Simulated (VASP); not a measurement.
```
CELL_PARAMETERS angstrom
      3.84000     0.00000     0.00000
      0.00000     3.84000     0.00000
      0.00000     0.00000     3.84000
ATOMIC_POSITIONS crystal
  Tl 0.00000 0.00000 0.00000
  Cl 0.50000 0.50000 0.50000
```

Level of theory: PBE GGA, VASP's PBE PAW potentials (set 64) (plane waves; VASP). Settings: 400 eV cut-off, 6×6×6 Γ-centred mesh, Gaussian smearing of 0.050 eV, potentials Tl_d Cl.

Q: Give the stress tensor in GPa (positive for a compressed cell).

A: 
```
1.07  0.00  0.00
0.00  1.07  0.00
0.00  0.00  1.07
```
The pressure is its mean diagonal, 1.07 GPa.

The compound is TlCl in the CsCl type structure. The cell was not relaxed at this level.
